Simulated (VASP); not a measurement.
Output of a VASP run:

File OUTCAR:
```
 ion  position               nearest neighbor table
   1  0.000  0.500  0.316-  14 2.02  14 2.02
   2  0.000  0.000  0.448-  13 2.01  16 2.02  16 2.02
   3  0.500  0.803  0.368-  14 2.01  13 2.02  13 2.02
   4  0.500  0.197  0.368-  14 2.01  13 2.02  13 2.02
   5  0.000  0.500  0.420-  15 2.01  14 2.02  14 2.02
   6  0.000  0.500  0.580-  15 2.01  18 2.02  18 2.02
   7  0.500  0.303  0.500-  16 2.01  15 2.02  15 2.02
   8  0.500  0.697  0.500-  16 2.01  15 2.02  15 2.02
   9  0.000  0.000  0.552-  17 2.01  16 2.02  16 2.02
  10  0.500  0.803  0.632-  18 2.01  17 2.02  17 2.02
  11  0.500  0.197  0.632-  18 2.01  17 2.02  17 2.02
  12  0.000  0.500  0.684-  18 2.02  18 2.02
  13  0.000  0.000  0.368-   2 2.01   3 2.02   4 2.02   3 2.02   4 2.02  16 3.65  16 3.65  14 3.65
                            14 3.65  14 3.65  14 3.65
  14  0.500  0.500  0.368-   3 2.01   4 2.01   5 2.02   5 2.02   1 2.02   1 2.02  15 3.65  15 3.65
                            13 3.65  13 3.65  13 3.65  13 3.65
  15  0.000  0.500  0.500-   5 2.01   6 2.01   7 2.02   8 2.02   7 2.02   8 2.02  14 3.65  18 3.65
                            14 3.65  18 3.65  16 3.65  16 3.65  16 3.65  16 3.65
  16  0.500  0.000  0.500-   7 2.01   8 2.01   2 2.02   9 2.02   2 2.02   9 2.02  13 3.65  17 3.65
                            13 3.65  17 3.65  15 3.65  15 3.65  15 3.65  15 3.65
  17  0.000  0.000  0.632-   9 2.01  10 2.02  11 2.02  10 2.02  11 2.02  16 3.65  16 3.65  18 3.65
                            18 3.65  18 3.65  18 3.65
  18  0.500  0.500  0.632-  10 2.01  11 2.01   6 2.02   6 2.02  12 2.02  12 2.02  15 3.65  15 3.65
                            17 3.65  17 3.65  17 3.65  17 3.65
  LATTYP: Found a simple orthorhombic cell.
 ALAT       =     3.0873300135
 B/A-ratio  =     2.1440722747
 C/A-ratio  =     8.1384717724
 Subroutine PRICEL returns:
 Original cell was already a primitive cell.
 Subroutine GETGRP returns: Found  8 space group operations
The static configuration has the point symmetry D_2h.
The dynamic configuration has the point symmetry D_2h.
 Subroutine INISYM returns: Found  8 space group operations
 Subroutine IBZKPT returns following result:
 Found      8 irreducible k-points:

 Following reciprocal coordinates:
            Coordinates               Weight
  0.000000  0.000000  0.000000      1.000000
  0.142857  0.000000  0.000000      2.000000
  0.285714  0.000000  0.000000      2.000000
  0.428571  0.000000  0.000000      2.000000
  0.000000  0.333333  0.000000      2.000000
  0.142857  0.333333  0.000000      4.000000
  0.285714  0.333333  0.000000      4.000000
  0.428571  0.333333  0.000000      4.000000
   k-points           NKPTS =      8   k-points in BZ     NKDIM =      8   number of bands    NBANDS=     58
   number of dos      NEDOS =    301   number of ions     NIONS =     18
   total plane-waves  NPLWV =  80640
   dimension x,y,z NGX =    16 NGY =   36 NGZ =  140
   dimension x,y,z NGXF=    32 NGYF=   72 NGZF=  280
   ions per type =              12   6
   PREC   = normal    normal or accurate (medium, high low for compatibility)
   ISTART =      0    job   : 0-new  1-cont  2-samecut
   ICHARG =      2    charge: 1-file 2-atom 10-const
   ISPIN  =      1    spin polarized calculation?
   LNONCOLLINEAR =      F non collinear calculations
   LSORBIT =      F    spin-orbit coupling
   INIWAV =      1    electr: 0-lowe 1-rand  2-diag
   ENCUT  =  450.0 eV  33.07 Ry    5.75 a.u.   5.34 11.45 43.46*2*pi/ulx,y,z
   NELM   =    100;   NELMIN=  4; NELMDL= -5     # of ELM steps
   EDIFF  = 0.1E-04   stopping-criterion for ELM
   LREAL  =      T    real-space projection
   NLSPLINE    = F    spline interpolate recip. space projectors
   LMAXMIX     =    2 max onsite mixed and CHGCAR
   VOSKOWN=      0    Vosko Wilk Nusair interpolation
   EDIFFG = -.3E-01   stopping-criterion for IOM
   NSW    =     50    number of steps for IOM
   NBLOCK =      1;   KBLOCK =     50    inner block; outer block
   IBRION =      2    ionic relax: 0-MD 1-quasi-New 2-CG
   NFREE  =      1    steps in history (QN), initial steepest desc. (CG)
   ISIF   =      2    stress and relaxation
   ISYM   =      2    0-nonsym 1-usesym 2-fastsym
   TEIN   =    0.0    initial temperature
   TEBEG  =    0.0;   TEEND  =   0.0 temperature during run
   SMASS  =  -3.00    Nose mass-parameter (am)
   PSTRESS=    0.0 pullay stress
   NELECT =      96.0000    total number of electrons
...
```

OSZICAR:
```
...
DAV:   4    -0.931133729530E+02    0.33236E-04   -0.19042E-04  1034   0.113E-01    0.115E-02
DAV:   5    -0.931133761022E+02   -0.31492E-05   -0.47234E-05  1032   0.330E-02
  10 F= -.93113376E+02 E0= -.93113376E+02  d E =-.267770E-02
       N       E                     dE             d eps       ncg     rms          rms(c)
DAV:   1    -0.931021402895E+02    0.11233E-01   -0.10075E+01   928   0.170E+01    0.365E-01
DAV:   2    -0.931200588600E+02   -0.17919E-01   -0.18810E-01   992   0.211E+00    0.182E-01
DAV:   3    -0.931195708350E+02    0.48803E-03   -0.11700E-03  1046   0.211E-01    0.119E-01
DAV:   4    -0.931192757005E+02    0.29513E-03   -0.16561E-03  1048   0.322E-01    0.361E-02
DAV:   5    -0.931192926953E+02   -0.16995E-04   -0.36759E-04  1032   0.946E-02    0.249E-02
DAV:   6    -0.931192889649E+02    0.37304E-05   -0.73409E-05   988   0.467E-02
  11 F= -.93119289E+02 E0= -.93119289E+02  d E =-.859056E-02
       N       E                     dE             d eps       ncg     rms          rms(c)
DAV:   1    -0.930489546878E+02    0.70338E-01   -0.40325E+01   928   0.340E+01    0.773E-01
DAV:   2    -0.931249900575E+02   -0.76035E-01   -0.80415E-01   966   0.435E+00    0.415E-01
DAV:   3    -0.931224773918E+02    0.25127E-02   -0.60719E-03  1034   0.473E-01    0.262E-01
DAV:   4    -0.931209956675E+02    0.14817E-02   -0.67567E-03  1064   0.620E-01    0.794E-02
DAV:   5    -0.931210440378E+02   -0.48370E-04   -0.13118E-03  1024   0.186E-01    0.431E-02
DAV:   6    -0.931210413296E+02    0.27082E-05   -0.31164E-04  1052   0.107E-01    0.238E-02
DAV:   7    -0.931210347543E+02    0.65753E-05   -0.95175E-05  1000   0.492E-02
  12 F= -.93121035E+02 E0= -.93121035E+02  d E =-.103363E-01
       N       E                     dE             d eps       ncg     rms          rms(c)
DAV:   1    -0.931133473002E+02    0.76940E-02   -0.50860E+00   928   0.121E+01    0.245E-01
DAV:   2    -0.931222412706E+02   -0.88940E-02   -0.92159E-02  1028   0.147E+00    0.120E-01
DAV:   3    -0.931220306049E+02    0.21067E-03   -0.49127E-04  1080   0.135E-01    0.802E-02
DAV:   4    -0.931219383699E+02    0.92235E-04   -0.74561E-04  1040   0.211E-01    0.219E-02
DAV:   5    -0.931219521657E+02   -0.13796E-04   -0.18003E-04  1048   0.625E-02    0.197E-02
DAV:   6    -0.931219564383E+02   -0.42726E-05   -0.18323E-05   672   0.245E-02
  13 F= -.93121956E+02 E0= -.93121956E+02  d E =-.112580E-01
       N       E                     dE             d eps       ncg     rms          rms(c)
DAV:   1    -0.931219066543E+02    0.45511E-04   -0.30075E-02  1012   0.926E-01    0.255E-02
DAV:   2    -0.931219542692E+02   -0.47615E-04   -0.53607E-04  1040   0.115E-01    0.820E-03
DAV:   3    -0.931219543651E+02   -0.95859E-07   -0.67274E-06   600   0.147E-02    0.514E-03
DAV:   4    -0.931219550421E+02   -0.67707E-06   -0.18808E-06   600   0.957E-03
  14 F= -.93121955E+02 E0= -.93121955E+02  d E =-.112566E-01
       N       E                     dE             d eps       ncg     rms          rms(c)
DAV:   1    -0.931220740422E+02   -0.11968E-03   -0.13279E-01   942   0.196E+00    0.384E-02
DAV:   2    -0.931222933761E+02   -0.21933E-03   -0.23833E-03  1042   0.240E-01    0.216E-02
DAV:   3    -0.931222814420E+02    0.11934E-04   -0.15110E-05   672   0.241E-02    0.151E-02
DAV:   4    -0.931222722493E+02    0.91927E-05   -0.30821E-05   820   0.353E-02
  15 F= -.93122272E+02 E0= -.93122272E+02  d E =-.317207E-03
```

### OUTCAR
```
------------------------ aborting loop because EDIFF is reached ----------------------------------------
  FORCE on cell =-STRESS in cart. coord.  units (eV):
  Direction    XX          YY          ZZ          XY          YZ          ZX
  --------------------------------------------------------------------------------------
  Total       -5.2621424     -3.4221923     -3.8350050      0.0000000      0.0000000      0.0000000
  in kB      -16.4188121    -10.6778433    -11.9658918      0.0000000      0.0000000      0.0000000
  external PRESSURE =     -13.0208491 kB  Pullay stress =       0.0000000 kB
  volume of cell :      513.49
      direct lattice vectors                 reciprocal lattice vectors
     3.087330013  0.000000000  0.000000000     0.323904473  0.000000000  0.000000000
     0.000000000  6.619458685  0.000000000     0.000000000  0.151069755  0.000000000
     0.000000000  0.000000000 25.126148167     0.000000000  0.000000000  0.039799176
 POSITION                                       TOTAL-FORCE (eV/Angst)
 -----------------------------------------------------------------------------------
      0.00000      3.30973      7.95322        -0.000000     -0.000000      0.018286
      0.00000      0.00000     11.26636        -0.000000     -0.000000      0.017767
      1.54367      5.38188      9.11539        -0.000000     -0.003089     -0.008859
      1.54367      1.23758      9.11539        -0.000000      0.003089     -0.008859
      0.00000      3.30973     10.54104         0.000000     -0.000000     -0.004094
      0.00000      3.30973     14.58511        -0.000000     -0.000000      0.004094
      1.54367      1.98968     12.56307        -0.000000      0.006307      0.000000
      1.54367      4.62978     12.56307         0.000000     -0.006307      0.000000
      0.00000      0.00000     13.85979        -0.000000     -0.000000     -0.017767
      1.54367      5.38188     16.01076        -0.000000     -0.003089      0.008859
      1.54367      1.23758     16.01076        -0.000000      0.003089      0.008859
      0.00000      3.30973     17.17293        -0.000000     -0.000000     -0.018286
      0.00000      0.00000      9.32237        -0.000000     -0.000000      0.019720
      1.54367      3.30973      9.08901        -0.000000     -0.000000     -0.004320
      3.08733      3.30973     12.56307        -0.000000     -0.000000      0.000000
      1.54367      0.00000     12.56307        -0.000000     -0.000000      0.000000
      0.00000      0.00000     15.80378        -0.000000     -0.000000     -0.019720
      1.54367      3.30973     16.03714        -0.000000     -0.000000      0.004320
 -----------------------------------------------------------------------------------
    total drift:                                0.000000      0.000000      0.000000
  FREE ENERGIE OF THE ION-ELECTRON SYSTEM (eV)
  ---------------------------------------------------
  free  energy   TOTEN  =       -93.1222722493 eV

  energy  without entropy=      -93.1222722493  energy(sigma->0) =      -93.12227225

 reached required accuracy - stopping structural energy minimisation
```
(Selected blocks of OUTCAR.)

**POSCAR**
```
MgF2(110) slab
1
    3.0873300135     0.0000000000     0.0000000000
    0.0000000000     6.6194586849     0.0000000000
    0.0000000000     0.0000000000    25.1261481670
F Mg
12 6
Direct
  0.0000000000   0.5000000000   0.3163760000
  0.0000000000   0.0000000000   0.4481010000
  0.5000000000   0.8030000000   0.3682760000
  0.5000000000   0.1970000000   0.3682760000
  0.0000000000   0.5000000000   0.4201750000
  0.0000000000   0.5000000000   0.5798250000
  0.5000000000   0.3030000000   0.5000000000
  0.5000000000   0.6970000000   0.5000000000
  0.0000000000   0.0000000000   0.5518990000
  0.5000000000   0.8030000000   0.6317240000
  0.5000000000   0.1970000000   0.6317240000
  0.0000000000   0.5000000000   0.6836240000
  0.0000000000   0.0000000000   0.3682760000
  0.5000000000   0.5000000000   0.3682760000
  0.0000000000   0.5000000000   0.5000000000
  0.5000000000   0.0000000000   0.5000000000
  0.0000000000   0.0000000000   0.6317240000
  0.5000000000   0.5000000000   0.6317240000
```

Problem. Write an INCAR and KPOINTS that could have produced this output.

Solution. This is not unique; one that fits is the input of the run itself, PBE GGA, plane waves, VASP's PBE PAW potentials (set 64).

KPOINTS:
```
Automatic mesh
0
Gamma
7 3 1
0 0 0
```

### INCAR
```
SYSTEM  =  MgF2(110) slab
PREC  =  Normal; ENCUT  =  450; LREAL  =  Auto
LASPH  =  .TRUE.
EDIFF  =  1E-5; NELM  =  100; NELMIN  =  4
ALGO  =  Normal
ISMEAR  =  0; SIGMA  =  0.05
GGA  =  PE
IBRION  =  2; NSW  =  50; ISIF  =  2
EDIFFG  =  -0.03
LWAVE  =  .TRUE.; LCHARG  =  .FALSE.
DIPOL  =  0.5 0.5 0.5
LDIPOL  =  .TRUE.; IDIPOL  =  3
```

POTCAR, in this order: F Mg (PBE.64 set). Program: vasp_std.

At this cut-off the stress carries a Pulay error, which pulls relaxed volumes low.

The cell is a thin slab with vacuum, built from MgF2 (rutile): (110) face.
